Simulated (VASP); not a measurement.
Calculation: r2SCAN+rVV10, VASP's PBE PAW potentials (set 64) (plane waves; VASP).

Input for VASP

POSCAR:
```
ZnF2
9.3809930
  0.4999999837   0.0000000000   0.0000000000
  0.0000000000   0.4999999837   0.0000000000
  0.0000000000   0.0000000000   0.3334766890
Zn F
2 4
Cartesian
  0.4999999837   0.0000000000   0.0000000000
  0.2499999919   0.2499999919   0.1667383445
  0.1515143136   0.1515143136   0.0000000000
  0.4015143054   0.0984856783   0.1667383445
  0.0984856783   0.4015143054   0.1667383445
  0.3484856702   0.3484856702   0.3334766890
```

**KPOINTS_OPT**
```
k-points along high-symmetry lines
6
Line-mode
Reciprocal
  0.000000   0.000000   0.000000 ! GAMMA
  0.000000   0.500000   0.000000 ! X

  0.000000   0.500000   0.000000 ! X
  0.500000   0.500000   0.000000 ! M

  0.500000   0.500000   0.000000 ! M
  0.000000   0.000000   0.000000 ! GAMMA

  0.000000   0.000000   0.000000 ! GAMMA
  0.000000   0.000000   0.500000 ! Z

  0.000000   0.000000   0.500000 ! Z
  0.000000   0.500000   0.500000 ! R

  0.000000   0.500000   0.500000 ! R
  0.500000   0.500000   0.500000 ! A

  0.500000   0.500000   0.500000 ! A
  0.000000   0.000000   0.500000 ! Z

  0.000000   0.500000   0.000000 ! X
  0.000000   0.500000   0.500000 ! R

  0.500000   0.500000   0.000000 ! M
  0.500000   0.500000   0.500000 ! A
```

**INCAR**
```
SYSTEM  =  ZnF2
PREC  =  Accurate; ENCUT  =  520; LREAL  =  .FALSE.
LASPH  =  .TRUE.
EDIFF  =  1E-7; NELM  =  100; ALGO  =  Normal
LMAXMIX  =  4; LMIXTAU  =  .TRUE.
ISMEAR  =  -5
METAGGA  =  R2SCAN; LUSE_VDW  =  .TRUE.; BPARAM  =  11.95
CPARAM  =  0.0093
ISIF  =  2
LWAVE  =  .FALSE.; LCHARG  =  .FALSE.; LORBIT  =  11
NEDOS  =  601
LEFG  =  .TRUE.
```

**KPOINTS**
```
Automatic
0
Gamma
  5 5 8
0 0 0
```

POTCAR, in this order: Zn F (PBE.64 set). Program: vasp_std.

Output

### OSZICAR
```
       N       E                     dE             d eps       ncg     rms          rms(c)
DAV:   1     0.581844009943E+03    0.58184E+03   -0.28292E+04  1868   0.235E+03
DAV:   2     0.730596437684E+01   -0.57454E+03   -0.55338E+03  2094   0.551E+02
DAV:   3    -0.571413887797E+02   -0.64447E+02   -0.64105E+02  2182   0.196E+02
DAV:   4    -0.584036033517E+02   -0.12622E+01   -0.12615E+01  2105   0.299E+01
DAV:   5    -0.584144509295E+02   -0.10848E-01   -0.10847E-01  2182   0.268E+00    0.143E+01
DAV:   6    -0.469597552616E+02    0.11455E+02   -0.38557E+00  2442   0.451E+01    0.102E+01
DAV:   7    -0.434188029473E+02    0.35410E+01   -0.37523E+00  2569   0.213E+01    0.449E+00
DAV:   8    -0.508156635920E+02   -0.73969E+01   -0.22904E+00  2486   0.346E+01    0.151E+00
DAV:   9    -0.429825821544E+02    0.78331E+01   -0.13625E+00  2297   0.241E+01    0.130E+00
DAV:  10    -0.438474678049E+02   -0.86489E+00   -0.51339E-01  1888   0.591E+00    0.499E-01
DAV:  11    -0.438391824175E+02    0.82854E-02   -0.10759E-02  2551   0.230E+00    0.275E-01
DAV:  12    -0.439202180438E+02   -0.81036E-01   -0.13262E-02  2322   0.163E+00    0.172E-01
DAV:  13    -0.439502197628E+02   -0.30002E-01   -0.14658E-02  2592   0.252E+00    0.546E-02
DAV:  14    -0.439557660919E+02   -0.55463E-02   -0.34269E-03  2105   0.545E-01    0.675E-02
DAV:  15    -0.439555437666E+02    0.22233E-03   -0.25433E-04  2112   0.274E-01    0.110E-01
DAV:  16    -0.439564368822E+02   -0.89312E-03   -0.75166E-04  2059   0.397E-01    0.416E-02
DAV:  17    -0.439568839058E+02   -0.44702E-03   -0.15957E-04  2013   0.212E-01    0.109E-02
DAV:  18    -0.439569060452E+02   -0.22139E-04   -0.21029E-05  2266   0.379E-02    0.754E-03
DAV:  19    -0.439569250319E+02   -0.18987E-04   -0.43644E-06  2684   0.526E-02    0.111E-02
DAV:  20    -0.439569205600E+02    0.44719E-05   -0.75659E-06  2129   0.836E-02    0.113E-02
DAV:  21    -0.439569279156E+02   -0.73556E-05   -0.40326E-06  2633   0.231E-02    0.908E-03
DAV:  22    -0.439569324753E+02   -0.45597E-05   -0.98242E-07  1966   0.216E-02    0.672E-03
DAV:  23    -0.439569362530E+02   -0.37777E-05   -0.69285E-07  2218   0.973E-03    0.388E-03
DAV:  24    -0.439569396557E+02   -0.34027E-05   -0.40425E-07  1849   0.629E-03    0.155E-03
DAV:  25    -0.439569407761E+02   -0.11204E-05   -0.46673E-08  1056   0.203E-03    0.972E-04
DAV:  26    -0.439569411053E+02   -0.32923E-06   -0.18351E-08  1035   0.118E-03    0.606E-04
DAV:  27    -0.439569414839E+02   -0.37858E-06   -0.90500E-09  1021   0.839E-04    0.352E-04
DAV:  28    -0.439569417696E+02   -0.28569E-06   -0.34924E-09  1021   0.690E-04    0.226E-04
DAV:  29    -0.439569419570E+02   -0.18738E-06   -0.29084E-09  1021   0.105E-03    0.885E-05
DAV:  30    -0.439569419511E+02    0.58844E-08   -0.71544E-10  1007   0.210E-04
   1 F= -.43956942E+02 E0= -.43956942E+02  d E =0.000000E+00
       N       E                     dE             ncg
       N       E                     dE             ncg
```

File OUTCAR:
```
------------------------ aborting loop because EDIFF is reached ----------------------------------------
  FORCE on cell =-STRESS in cart. coord.  units (eV):
  Direction    XX          YY          ZZ          XY          YZ          ZX
  --------------------------------------------------------------------------------------
  Total       -0.0499672     -0.0499672      0.0535519     -0.0000000      0.0000000      0.0000000
  in kB       -1.1631724     -1.1631724      1.2466177     -0.0000000      0.0000000      0.0000000
  external PRESSURE =      -0.3599090 kB  Pullay stress =       0.0000000 kB
  volume of cell :       68.83
      direct lattice vectors                 reciprocal lattice vectors
     4.690496347  0.000000000  0.000000000     0.213197053  0.000000000  0.000000000
     0.000000000  4.690496347  0.000000000     0.000000000  0.213197053  0.000000000
     0.000000000  0.000000000  3.128342485     0.000000000  0.000000000  0.319658095
 POSITION                                       TOTAL-FORCE (eV/Angst)
 -----------------------------------------------------------------------------------
      0.00000      0.00000      0.00000         0.000000      0.000000      0.000000
      2.34525      2.34525      1.56417         0.000000      0.000000      0.000000
      1.42135      1.42135      0.00000        -0.007354     -0.007354     -0.000000
      3.76660      0.92389      1.56417        -0.007354      0.007354      0.000000
      0.92389      3.76660      1.56417         0.007354     -0.007354     -0.000000
      3.26914      3.26914      0.00000         0.007354      0.007354      0.000000
 -----------------------------------------------------------------------------------
    total drift:                                0.000000      0.000000     -0.000000
  FREE ENERGIE OF THE ION-ELECTRON SYSTEM (eV)
  ---------------------------------------------------
  free  energy   TOTEN  =       -43.9569419511 eV

  energy  without entropy=      -43.9569419511  energy(sigma->0) =      -43.95694195

 total charge

# of ion       s       p       d       tot
------------------------------------------
    1        0.313   0.349   9.965  10.627
    2        0.313   0.349   9.965  10.627
    3        1.738   4.391   0.000   6.130
    4        1.738   4.391   0.000   6.130
    5        1.738   4.391   0.000   6.130
    6        1.738   4.391   0.000   6.130
--------------------------------------------------
tot          7.579  18.264  19.930  45.773

 Electric field gradients after diagonalization (V/A^2)
 (convention: |V_zz| > |V_xx| > |V_yy|)
----------------------------------------------------------------------
 ion       V_xx      V_yy      V_zz     asymmetry (V_yy - V_xx)/ V_zz
----------------------------------------------------------------------
   1     -12.358   -11.002    23.359       0.058
   2     -12.358   -11.002    23.359       0.058
   3      57.838    25.352   -83.190       0.391
   4      57.838    25.352   -83.190       0.391
   5      57.838    25.352   -83.190       0.391
   6      57.838    25.352   -83.190       0.391
```
(Selected blocks of OUTCAR.)

File OUTCAR:
```
 val. band max:       -1.5449890606   @ k =   0.0000   0.0000   0.0000

 cond. band min:       2.6043824425   @ k =   0.0000   0.0000   0.0000


 Fermi energy:        -1.5120066056

 k-point     1 :       0.0000    0.0000    0.0000
  band No.  band energies     occupation
      1     -24.7468      2.00000
      2     -23.9911      2.00000
      3     -23.9911      2.00000
      4     -23.9512      2.00000
      5      -7.9168      2.00000
      6      -7.0596      2.00000
      7      -6.2525      2.00000
      8      -6.2525      2.00000
      9      -6.2346      2.00000
     10      -5.1282      2.00000
     11      -5.1282      2.00000
     12      -4.9958      2.00000
     13      -4.5833      2.00000
     14      -4.5046      2.00000
     15      -4.4591      2.00000
     16      -4.4591      2.00000
     17      -4.4215      2.00000
     18      -4.0110      2.00000
     19      -3.7758      2.00000
     20      -3.2828      2.00000
     21      -3.2828      2.00000
     22      -3.2345      2.00000
     23      -2.9376      2.00000
     24      -1.9371      2.00000
     25      -1.9371      2.00000
     26      -1.5450      2.00000
     27       2.6044      0.00000
     28       8.6992      0.00000
     29       8.7900      0.00000
     30       8.7900      0.00000
     31      12.4708      0.00000

 k-point     2 :       0.2000    0.0000    0.0000
  band No.  band energies     occupation
      1     -24.6868      2.00000
      2     -24.1095      2.00000
      3     -23.9783      2.00000
      4     -23.9129      2.00000
      5      -7.7250      2.00000
      6      -6.9964      2.00000
      7      -6.2447      2.00000
      8      -6.2381      2.00000
      9      -6.1169      2.00000
     10      -5.4622      2.00000
     11      -5.4384      2.00000
     12      -5.0551      2.00000
     13      -4.6638      2.00000
     14      -4.6097      2.00000
     15      -4.3973      2.00000
     16      -4.2808      2.00000
     17      -4.2720      2.00000
...
```

The compound is ZnF2 in the rutile structure. It was relaxed first.
